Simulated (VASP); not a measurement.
Data:

```xyz
4
Lattice="1.6530 -4.6145 0.0000 1.6530 4.6145 0.0000 0.0000 0.0000 3.3650" Properties=species:S:1:pos:R:3 pbc="T T T"
P      1.6530     3.5178     3.2610
P      1.6530     1.0967     1.5785
P      1.6530    -1.0967     1.7864
P      1.6530    -3.5178     0.1040
```

The numbers are results of LDA (Ceperley-Alder, Perdew-Zunger), VASP's LDA PAW potentials (set 64) (plane waves; VASP), not measurements. Numerical set-up: 500 eV cut-off, 10×10×9 Γ-centred mesh, first-order Methfessel-Paxton smearing of 0.10 eV, potentials P.

Energy and stress use the plane-wave basis of the starting cell.

### Question
The ions, cell shape and volume at an external pressure of 30.0 GPa are relaxed. What does this cell relax into?

### Answer

```xyz
4
Lattice="1.6155 -4.5448 0.0000 1.6155 4.5448 0.0000 0.0000 0.0000 3.2383" Properties=species:S:1:pos:R:3 pbc="T T T"
P      1.6155     3.4438     0.0007
P      1.6155     1.1010     1.6199
P      1.6155    -1.1010     1.6184
P      1.6155    -3.4438     3.2376
```
Space group I4/mmm (139), at a tolerance of 0.03 Å.

### Question
How do energy and volume change from the first to the last step?

### Answer
The energy (σ→0) changes by +142.7 meV/atom and the volume by -7.4 %, in 21 ionic steps.

| step | E(σ→0) (eV) | max force (eV/Å) | pressure (GPa) | volume (Å³) |
|---|---|---|---|---|
| 1 | -23.2856 | 0.008 | 19.95 | 51.33 |
| 2 | -22.1216 | 1.097 | 47.29 | 45.58 |
| 3 | -22.9101 | 0.408 | 29.82 | 48.90 |
| 4 | -22.9012 | 0.417 | 30.02 | 48.85 |
| 5 | -22.8366 | 0.202 | 30.13 | 48.40 |
| 6 | -22.7782 | 0.231 | 30.25 | 48.06 |
| 7 | -22.7792 | 0.097 | 29.67 | 48.02 |
| 8 | -22.7764 | 0.066 | 29.39 | 48.00 |
| 9 | -22.7599 | 0.060 | 29.65 | 47.89 |
| 10 | -22.7366 | 0.051 | 30.01 | 47.74 |
| 11 | -22.6891 | 0.080 | 30.92 | 47.46 |
| 12 | -22.5695 | 0.068 | 33.31 | 46.87 |
| 13 | -22.6650 | 0.079 | 31.46 | 47.32 |
| 14 | -22.7235 | 0.032 | 29.81 | 47.62 |
| 15 | -22.7176 | 0.033 | 29.97 | 47.59 |
| 16 | -22.7225 | 0.021 | 29.89 | 47.61 |
| 17 | -22.7344 | 0.029 | 29.57 | 47.67 |
| 18 | -22.7294 | 0.033 | 29.68 | 47.64 |
| 19 | -22.7199 | 0.047 | 29.88 | 47.58 |
| 20 | -22.7175 | 0.022 | 29.91 | 47.57 |
| 21 | -22.7147 | 0.002 | 29.95 | 47.55 |

The starting cell is phosphorus in the black structure, already compressed. This run relaxes it under an external pressure of 30 GPa, where it loses that structure. The result is a hypothetical phase: real phosphorus is simple cubic at this pressure, which this relaxation doesn't reach. Symmetry was kept, so distortions that lower it aren't found.
